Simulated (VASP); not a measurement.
# BeCd3S4 (I-43m) in VASP: single point with PBE

Aim: the single point of BeCd3S4 with PBE.

All numbers are computed with VASP 6.6.1; they aren't measurements. Logs are shortened: lines on timing, memory, paths and dates and some standing lists are left out, and cuts for length are marked.

### 1 The cell of the first run

Symmetry: I-43m, No. 217, cubic system. Conventional cell: a = 6.711 Å, b = 6.711 Å, c = 6.711 Å, α = 90.00°, β = 90.00°, γ = 90.00°. Be (site symmetry -43m) has 4 S at 2.11 Å within 2.8 Å. Within 3.6 Å of Cd (site symmetry -42m) lie 8 S at 2.75 to 3.26 Å and 2 Be at 3.36 Å and 4 Cd at 3.36 Å. S (site symmetry 3m) has 1 Be at 2.11 Å and 3 Cd at 2.75 Å within 2.8 Å.

The cell was generated, and may not be a known phase.

### 2 Single point, PBE

INCAR

```
SYSTEM = BeCd3S4
PREC = Accurate
ENCUT = 600
EDIFF = 1E-6
ISMEAR = 0
SIGMA = 0.15
LREAL = .FALSE.
LASPH = .TRUE.
NELM = 120
ALGO = Normal
ISIF = 2
LWAVE = .FALSE.
LCHARG = .FALSE.
GGA = PE
NBANDS = 41
GGA_COMPAT = .FALSE.
```

KPOINTS

```
regular mesh
0
G
  3 3 3
  0 0 0
```

POSCAR

```
BeCd3S4
1.0
   -3.3554326307      3.3554326307      3.3554326307
    3.3554326307     -3.3554326307      3.3554326307
    3.3554326307      3.3554326307     -3.3554326307
Be Cd S
1 3 4
Direct
    0.0000000000      0.0000000000      0.0000000000
    0.0000000000      0.5000000000      0.5000000000
    0.5000000000      0.0000000000      0.5000000000
    0.5000000000      0.5000000000      0.0000000000
    0.3630388869      0.3630388869      0.3630388869
    0.6369611131      0.0000000000      0.0000000000
    0.0000000000      0.0000000000      0.6369611131
    0.0000000000      0.6369611131      0.0000000000
```

Potentials or basis: VASP PAW PBE potentials, release 64 (Be, Cd, S).

On the command line:

```
$ cat potpaw_PBE.64/Be/POTCAR potpaw_PBE.64/Cd/POTCAR potpaw_PBE.64/S/POTCAR > POTCAR
$ mpirun -np 1 vasp_std > vasp.out
```

OUTCAR:

```text
SYSTEM = BeCd3S4
   PREC = Accurate
   ENCUT = 600
   EDIFF = 1E-6
   ISMEAR = 0
   LREAL = .FALSE.
   LASPH = .TRUE.
   NELM = 120
   ISIF = 2
   GGA = PE

 ion  position               nearest neighbor table
   1  0.000  0.000  0.000-   5 2.11   6 2.11   7 2.11   8 2.11
   2  0.000  0.500  0.500-   5 2.75   7 2.75   8 2.75   6 2.75   8 3.26   7 3.26   6 3.26   5 3.26
                             4 3.36   3 3.36   4 3.36   3 3.36
   3  0.500  0.000  0.500-   5 2.75   6 2.75   7 2.75   8 2.75   6 3.26   5 3.26   7 3.26   8 3.26
                             4 3.36   4 3.36   2 3.36   2 3.36
   4  0.500  0.500  0.000-   5 2.75   6 2.75   8 2.75   7 2.75   5 3.26   6 3.26   8 3.26   7 3.26
                             3 3.36   3 3.36   2 3.36   2 3.36
   5  0.363  0.363  0.363-   1 2.11   2 2.75   3 2.75   4 2.75   3 3.26   4 3.26   2 3.26
   6  0.637  0.000  0.000-   1 2.11   2 2.75   3 2.75   4 2.75   3 3.26   4 3.26   2 3.26
   7  0.000  0.000  0.637-   1 2.11   4 2.75   2 2.75   3 2.75   3 3.26   2 3.26   4 3.26
   8  0.000  0.637  0.000-   1 2.11   3 2.75   2 2.75   4 2.75   2 3.26   4 3.26   3 3.26

  LATTYP: Found a body centered cubic cell.
 ALAT       =     6.7108652614

  Lattice vectors:

 A1 = (  -3.3554326307,   3.3554326307,   3.3554326307)
 A2 = (   3.3554326307,  -3.3554326307,   3.3554326307)
 A3 = (   3.3554326307,   3.3554326307,  -3.3554326307)

Analysis of symmetry for initial positions (statically):
=====================================================================
 Subroutine PRICEL returns:
 Original cell was already a primitive cell.

 Routine SETGRP: Setting up the symmetry group for a
 body centered cubic supercell.

 Subroutine GETGRP returns: Found 24 space group operations
 (whereof 24 operations were pure point group operations)
 out of a pool of 48 trial point group operations.

The static configuration has the point symmetry T_d .

Analysis of symmetry for dynamics (positions and initial velocities):
=====================================================================
 Subroutine PRICEL returns:
 Original cell was already a primitive cell.

 Routine SETGRP: Setting up the symmetry group for a
 body centered cubic supercell.

 Subroutine GETGRP returns: Found 24 space group operations
 (whereof 24 operations were pure point group operations)
 out of a pool of 48 trial point group operations.

The dynamic configuration has the point symmetry T_d .

 Subroutine INISYM returns: Found 24 space group operations
 (whereof 24 operations are pure point group operations),
 and found     1 'primitive' translations

[... 93 lines left out ...]
   POTIM  = 0.5000    time-step for ionic-motion
   TEBEG  =    0.0;   TEEND  =   0.0 temperature during run
   PSTRESS=    0.0 pullay stress
   NELECT =      62.0000    total number of electrons
   NUPDOWN=      -1.0000    fix difference up-down
   EMIN   =  10.00;   EMAX   =-10.00  energy-range for DOS
   EFERMI =   0.00;   METHOD = LEGACY
   ISMEAR =     0;   SIGMA  =   0.15  broadening in eV -4-tet -1-fermi 0-gaus
   EFERMI_NEDOS =   21; number of points for ismear=-14 and -15
   IALGO  =     38    algorithm
   IMIX   =      4    mixing-type and parameters
     AMIX     =   0.40;   BMIX     =  1.00
     AMIX_MAG =   1.60;   BMIX_MAG =  1.00
  volume/ion in A,a.u.               =      18.89       127.47
  Fermi-wavevector in a.u.,A,eV,Ry     =   1.216476  2.298806 20.134089  1.479814
  Thomas-Fermi vector in A             =   2.351829
   LORBIT       =      0    0 simple, 1 ext, 2 COOP (PROOUT), +10 PAW based schemes
   GGA     = PE    functional components
   LHFCALC =     F    Hartree Fock is set to
   AEXX    =    0.0000 exact exchange contribution
   IVDW    =     0    specifies the selected vdW correction
   LEPSILON=     F    determine dielectric tensor
   LRPA    =     F    only Hartree local field effects (RPA)
 non-spin polarized calculation
 Gauss-broadening in eV      SIGMA  =   0.15
  energy-cutoff  :      600.00
  volume of cell :      151.11
 maximum number of plane-waves:      5053
 NGX is ok and might be reduce to    48
   NGX = 23   NGY = 23   NGZ = 23

 number of electron      61.9999991 magnetization

 Free energy of the ion-electron system (eV)
  ---------------------------------------------------
  ext. energy  EPLUGINS =         0.00000000
  ---------------------------------------------------
  free energy    TOTEN  =       -25.82584420 eV

  energy without entropy =      -25.81518085  energy(sigma->0) =      -25.82051253

 E-fermi :   3.2912     XC(G=0): -10.3610

 val. band max:        3.2840281023   @ k =   0.0000   0.0000   0.0000
 cond. band min:       5.0083680402   @ k =   0.3333   0.3333   0.0000
 fundamental gap:      1.7243399379
 Fermi energy:         3.2911650515

 k-point     1 :       0.0000    0.0000    0.0000
  band No.  band energies     occupation
      1      -9.7715      2.00000
      2      -8.2058      2.00000
      3      -8.2058      2.00000
      4      -8.2058      2.00000
      5      -4.9446      2.00000
      6      -4.9446      2.00000
[... 165 lines left out ...]
     40      10.0705      0.00000
     41      10.6388      0.00000

------------------------ aborting loop because EDIFF is reached ----------------------------------------

  FORCE on cell =-STRESS in cart. coord.  units (eV):
  Direction    XX          YY          ZZ          XY          YZ          ZX
  --------------------------------------------------------------------------------------
  -------------------------------------------------------------------------------------
  Total       -0.0197750     -0.0197750     -0.0197750      0.0000000      0.0000000     -0.0000000
  in kB       -0.2096633     -0.2096633     -0.2096633      0.0000000      0.0000000     -0.0000000
  external PRESSURE =      -0.2096633 kB  Pullay stress =       0.0000000 kB

 VOLUME and BASIS-vectors are now :
 -----------------------------------------------------------------------------
  energy-cutoff  :      600.00
  volume of cell :      151.11
      direct lattice vectors                 reciprocal lattice vectors
    -3.355432631  3.355432631  3.355432631     0.000000000  0.149012081  0.149012081
     3.355432631 -3.355432631  3.355432631     0.149012081  0.000000000  0.149012081
     3.355432631  3.355432631 -3.355432631     0.149012081  0.149012081  0.000000000

 POSITION                                       TOTAL-FORCE (eV/Angst)
 -----------------------------------------------------------------------------------
      0.00000      0.00000      0.00000        -0.000000      0.000000      0.000000
      3.35543      0.00000      0.00000        -0.000000      0.000000      0.000000
      0.00000      3.35543      0.00000        -0.000000      0.000000      0.000000
      0.00000      0.00000      3.35543        -0.000000      0.000000     -0.000000
      1.21815      1.21815      1.21815         0.059805      0.059805      0.059805
     -2.13728      2.13728      2.13728         0.059805     -0.059805     -0.059805
      2.13728      2.13728     -2.13728        -0.059805     -0.059805      0.059805
      2.13728     -2.13728      2.13728        -0.059805      0.059805     -0.059805
 -----------------------------------------------------------------------------------
    total drift:                                0.000001      0.000001      0.000001

  FREE ENERGIE OF THE ION-ELECTRON SYSTEM (eV)
  ---------------------------------------------------
  free  energy   TOTEN  =       -25.8258442023 eV

  energy  without entropy=      -25.8151808543  energy(sigma->0) =      -25.82051253
```

OSZICAR:

```text
N       E                     dE             d eps       ncg     rms          rms(c)
DAV:   1     0.471910174093E+03    0.47191E+03   -0.32815E+04   328   0.158E+03
DAV:   2     0.405061720836E+01   -0.46786E+03   -0.44498E+03   364   0.364E+02
DAV:   3    -0.284920756072E+02   -0.32543E+02   -0.32202E+02   391   0.967E+01
DAV:   4    -0.290152683906E+02   -0.52319E+00   -0.52212E+00   384   0.124E+01
DAV:   5    -0.290261664646E+02   -0.10898E-01   -0.10892E-01   408   0.169E+00    0.136E+01
DAV:   6    -0.259674320891E+02    0.30587E+01   -0.55261E+00   406   0.200E+01    0.109E+01
DAV:   7    -0.258408865552E+02    0.12655E+00   -0.20916E+00   390   0.641E+00    0.594E+00
DAV:   8    -0.258372327077E+02    0.36538E-02   -0.31784E-01   365   0.415E+00    0.110E+00
DAV:   9    -0.258265057738E+02    0.10727E-01   -0.69038E-02   391   0.219E+00    0.199E-01
DAV:  10    -0.258256923805E+02    0.81339E-03   -0.67520E-03   382   0.622E-01    0.134E-01
DAV:  11    -0.258258391555E+02   -0.14678E-03   -0.78737E-04   400   0.128E-01    0.103E-01
DAV:  12    -0.258258460673E+02   -0.69118E-05   -0.13078E-04   382   0.589E-02    0.292E-02
DAV:  13    -0.258258438289E+02    0.22384E-05   -0.52219E-05   384   0.515E-02    0.137E-02
DAV:  14    -0.258258442023E+02   -0.37339E-06   -0.68091E-06   391   0.165E-02
   1 F= -.25825844E+02 E0= -.25820513E+02  d E =-.106633E-01
```

stdout:

```text
POSCAR found type information on POSCAR BeCdS
 POSCAR found :  3 types and       8 ions
 scaLAPACK will be used
 LDA part: xc-table for (Slater+PW92), standard interpolation
 POSCAR, INCAR and KPOINTS ok, starting setup
 FFT: planning ... GRIDC
 FFT: planning ... GRID_SOFT
 FFT: planning ... GRID
 WAVECAR not read
 entering main loop
```

Wall time 35 s (1 thread of Intel Xeon 8481C, shared host); peak memory 0.32 GiB.

Results:

| Property | Result |
| --- | --- |
| Free energy | -25.8258 eV |
| Pressure | 0.0 GPa |
| Largest force | 0.104 eV/Å |
| Band gap on the k mesh | 0.14 eV (least direct gap 0.44 eV) |

Forces in eV/Å, atoms in the order of the input:
```
Be   0.000  0.000  0.000
Cd   0.000  0.000  0.000
Cd   0.000  0.000  0.000
Cd   0.000  0.000  0.000
S    0.060  0.060  0.060
S    0.060 -0.060 -0.060
S   -0.060 -0.060  0.060
S   -0.060  0.060 -0.060
```

Caveat: the k points lie up to 0.44 Å⁻¹ apart; semilocal functionals underestimate gaps, and a narrow one can read as zero; an odd mesh through Γ misses points on the zone boundary, where band edges can lie.

The gap in the log of VASP goes by the Fermi energy; the results here count the filled bands.